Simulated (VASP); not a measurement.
A convergence study with VASP on LiI (space group no. 225 when undisturbed): one setting is varied, all else stays as given below, so the limit is that of these other settings. One atom is moved off its site, so that forces are finite.

```xyz
2
Lattice="0.0000 3.0250 3.0250 3.0250 0.0000 3.0250 3.0250 3.0250 0.0000" Properties=species:S:1:pos:R:3 pbc="T T T"
Li     0.0000     0.0000     0.0500
I      3.0250     3.0250     3.0251
```

Level of theory: PBE GGA, VASP's PBE PAW potentials (set 64) (plane waves; VASP 6.6.1). The tightest run used: 960 eV cut-off, 7×7×7 Γ-centred mesh, Fermi-Dirac smearing of 0.050 eV, potentials Li_sv I.

Unless said otherwise, spin-orbit coupling is left out, though it shifts the bands of the heavy elements here. Gaps are read on the run's mesh, which can miss a band edge.

Task: The settings run are ENCUT = 140; ENCUT = 160; ENCUT = 180; ENCUT = 200; ENCUT = 220; ENCUT = 240; ENCUT = 280; ENCUT = 320; ENCUT = 360; ENCUT = 440; ENCUT = 480; ENCUT = 540; ENCUT = 600; ENCUT = 700; ENCUT = 800; ENCUT = 960. From which on does the stress (every component) stay within 0.5 GPa of the tightest run?

Result: From ENCUT = 440 on: it is off by 0.21 there and by no more than 0.5 in any finer run, while ENCUT = 360 is off by 1.04.
```json
[
 {"setting": "ENCUT = 140", "E (eV/atom)": "-8.7402", "pressure (GPa)": "-6.48", "largest force (eV/Å)": "0.059", "gap on the mesh (eV)": "4.557", "plane waves": "214", "difference judged (GPa)": "6.20"},
 {"setting": "ENCUT = 160", "E (eV/atom)": "-7.2009", "pressure (GPa)": "-4.51", "largest force (eV/Å)": "0.060", "gap on the mesh (eV)": "4.584", "plane waves": "271", "difference judged (GPa)": "4.23"},
 {"setting": "ENCUT = 180", "E (eV/atom)": "-6.0651", "pressure (GPa)": "-3.41", "largest force (eV/Å)": "0.051", "gap on the mesh (eV)": "4.587", "plane waves": "311", "difference judged (GPa)": "3.13"},
 {"setting": "ENCUT = 200", "E (eV/atom)": "-5.1451", "pressure (GPa)": "-2.76", "largest force (eV/Å)": "0.045", "gap on the mesh (eV)": "4.585", "plane waves": "363", "difference judged (GPa)": "2.48"},
 {"setting": "ENCUT = 220", "E (eV/atom)": "-4.4773", "pressure (GPa)": "-2.40", "largest force (eV/Å)": "0.041", "gap on the mesh (eV)": "4.588", "plane waves": "424", "difference judged (GPa)": "2.12"},
 {"setting": "ENCUT = 240", "E (eV/atom)": "-4.0255", "pressure (GPa)": "-2.21", "largest force (eV/Å)": "0.038", "gap on the mesh (eV)": "4.592", "plane waves": "489", "difference judged (GPa)": "1.93"},
 {"setting": "ENCUT = 280", "E (eV/atom)": "-3.3865", "pressure (GPa)": "-2.01", "largest force (eV/Å)": "0.032", "gap on the mesh (eV)": "4.602", "plane waves": "609", "difference judged (GPa)": "1.73"},
 {"setting": "ENCUT = 320", "E (eV/atom)": "-3.1141", "pressure (GPa)": "-1.76", "largest force (eV/Å)": "0.027", "gap on the mesh (eV)": "4.578", "plane waves": "726", "difference judged (GPa)": "1.48"},
 {"setting": "ENCUT = 360", "E (eV/atom)": "-2.9856", "pressure (GPa)": "-1.32", "largest force (eV/Å)": "0.022", "gap on the mesh (eV)": "4.392", "plane waves": "881", "difference judged (GPa)": "1.04"},
 {"setting": "ENCUT = 440", "E (eV/atom)": "-2.9211", "pressure (GPa)": "-0.50", "largest force (eV/Å)": "0.015", "gap on the mesh (eV)": "4.220", "plane waves": "1211", "difference judged (GPa)": "0.21"},
 {"setting": "ENCUT = 480", "E (eV/atom)": "-2.9161", "pressure (GPa)": "-0.34", "largest force (eV/Å)": "0.015", "gap on the mesh (eV)": "4.204", "plane waves": "1363", "difference judged (GPa)": "0.05"},
 {"setting": "ENCUT = 540", "E (eV/atom)": "-2.9147", "pressure (GPa)": "-0.29", "largest force (eV/Å)": "0.015", "gap on the mesh (eV)": "4.201", "plane waves": "1600", "difference judged (GPa)": "0.01"},
 {"setting": "ENCUT = 600", "E (eV/atom)": "-2.9145", "pressure (GPa)": "-0.31", "largest force (eV/Å)": "0.014", "gap on the mesh (eV)": "4.201", "plane waves": "1868", "difference judged (GPa)": "0.03"},
 {"setting": "ENCUT = 700", "E (eV/atom)": "-2.9137", "pressure (GPa)": "-0.32", "largest force (eV/Å)": "0.014", "gap on the mesh (eV)": "4.198", "plane waves": "2342", "difference judged (GPa)": "0.04"},
 {"setting": "ENCUT = 800", "E (eV/atom)": "-2.9132", "pressure (GPa)": "-0.30", "largest force (eV/Å)": "0.014", "gap on the mesh (eV)": "4.195", "plane waves": "2862", "difference judged (GPa)": "0.01"},
 {"setting": "ENCUT = 960", "E (eV/atom)": "-2.9131", "pressure (GPa)": "-0.29", "largest force (eV/Å)": "0.014", "gap on the mesh (eV)": "4.194", "plane waves": "3756", "difference judged (GPa)": "0.00"}
]
```

Left out are rungs that failed or repeat a setting and relaxations that didn't move; long series are thinned to 24 rows.

The structure is a typed LiI crystal (space group no. 225). The cell was not relaxed at this level, it is distorted from the ideal structure.
